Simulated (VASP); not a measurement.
Level of theory: r2SCAN meta-GGA, VASP's PBE PAW potentials (set 64) (plane waves; VASP).

Input for VASP

KPOINTS:
```
Automatic mesh
0
Gamma
5 5 4
0 0 0
```

**INCAR**
```
# general
SYSTEM  = SiO2
PREC    = Accurate
ENCUT   = 520
LREAL   = .False.
LASPH   = .True.   # aspherical one-centre terms

# electronic loop
EDIFF   = 1E-6
NELM    = 100   # most electronic steps
ALGO    = Normal
LMIXTAU = .True.

# smearing
ISMEAR  = 0
SIGMA   = 0.05   # width (eV)

# functional
METAGGA = R2SCAN

# ions
IBRION  = 2
NSW     = 60   # most ionic steps
ISIF    = 3   # ions, shape and volume
EDIFFG  = -0.02

# output
LWAVE   = .False.
LCHARG  = .False.
```

File POSCAR:
```
SiO2
1.0
  4.9505128709   0.0000000000   0.0000000000
 -2.4752564355   4.2872700775   0.0000000000
  0.0000000000   0.0000000000   5.4449593928
Si O
3 6
direct
  0.4700348319   0.0000000000   0.8333330000
  0.0000000000   0.4700348319   0.1666670000
  0.5299651681   0.5299651681   0.5000000000
  0.4121053014   0.2670770052   0.7143704941
  0.7329229948   0.1450282962   0.0477044941
  0.8549717038   0.5878946986   0.3810374941
  0.1450282962   0.7329229948   0.9522955059
  0.2670770052   0.4121053014   0.2856295059
  0.5878946986   0.8549717038   0.6189625059
```

POTCAR, in this order: Si O (PBE.64 set). Program: vasp_std.

**Question.** Predict the energy per atom (σ→0), volume per atom.

**Answer.** 
```yaml
energy per atom (σ→0): -9.937 eV/atom
volume_per_atom: 12.68 Å^3/atom
```

**OSZICAR**
```
...
DAV:   2    -0.894330767984E+02    0.15135E-03   -0.17300E-03  1146   0.280E-01    0.366E-02
DAV:   3    -0.894330558264E+02    0.20972E-04   -0.17189E-04  1026   0.120E-01    0.176E-02
DAV:   4    -0.894329870557E+02    0.68771E-04   -0.14477E-04  1026   0.108E-01    0.525E-03
DAV:   5    -0.894331059646E+02   -0.11891E-03   -0.67585E-05  1016   0.810E-02    0.227E-03
DAV:   6    -0.894331078097E+02   -0.18450E-05   -0.10181E-05  1096   0.289E-02    0.210E-03
DAV:   7    -0.894331145459E+02   -0.67363E-05   -0.25103E-06   761   0.165E-02    0.771E-04
DAV:   8    -0.894331145065E+02    0.39467E-07   -0.64013E-07   703   0.806E-03
   7 F= -.89433115E+02 E0= -.89433115E+02  d E =-.231632E-03
```

The structure is alpha-quartz (P3_121), the stable phase of SiO2 at ambient conditions. This run relaxes it. Symmetry was kept, so distortions that lower it aren't found. The start is the result of an earlier pass.
